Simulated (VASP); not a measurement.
OSZICAR of a static VASP run on a slab of Si on Au (28 Au and 24 Si atoms):

### OSZICAR
```
       N       E                     dE             d eps       ncg     rms          rms(c)
DAV:   1    -0.212256936613E+03   -0.21226E+03   -0.37015E-02  3318   0.476E-01    0.551E-01
DAV:   2    -0.216131153841E+03   -0.38742E+01   -0.12830E+01  3370   0.904E+00    0.615E+00
DAV:   3    -0.212243042753E+03    0.38881E+01   -0.87450E+00  3552   0.828E+00    0.568E-01
DAV:   4    -0.212241290863E+03    0.17519E-02   -0.97542E-02  2248   0.645E-01    0.234E-01
DAV:   5    -0.212239641178E+03    0.16497E-02   -0.11809E-02  2240   0.338E-01    0.581E-02
DAV:   6    -0.212239708220E+03   -0.67042E-04   -0.11874E-03  2160   0.681E-02    0.452E-02
DAV:   7    -0.212239696175E+03    0.12045E-04   -0.99873E-05  2464   0.291E-02    0.343E-02
DAV:   8    -0.212239690795E+03    0.53802E-05   -0.30282E-05  2160   0.210E-02    0.260E-02
DAV:   9    -0.212239681202E+03    0.95929E-05   -0.14025E-05  2176   0.767E-03    0.144E-02
DAV:  10    -0.212239676383E+03    0.48182E-05   -0.10797E-05  1616   0.565E-03    0.516E-03
DAV:  11    -0.212239676190E+03    0.19348E-06   -0.24587E-06  1440   0.349E-03
   1 F= -.21223968E+03 E0= -.21223580E+03  d E =-.116164E-01
```

Question: Which electronic solver shows in the log?

Answer: It is blocked Davidson (ALGO = Normal, or the opening steps of other solvers). The INCAR had ALGO = Normal.

Question: Can the final energy be trusted as converged?

Answer: Self-consistency was reached. It stopped with EDIFF = 1E-6, NELM = 100 (PBE GGA, plane waves, VASP's PBE PAW potentials (set 64)). This was a single static step, so the atoms were not moved. Forces of up to 0.25 eV/Å remain: the energy is converged for this geometry, which is not fully relaxed.

The cell is a stack of two materials on one in-plane lattice.
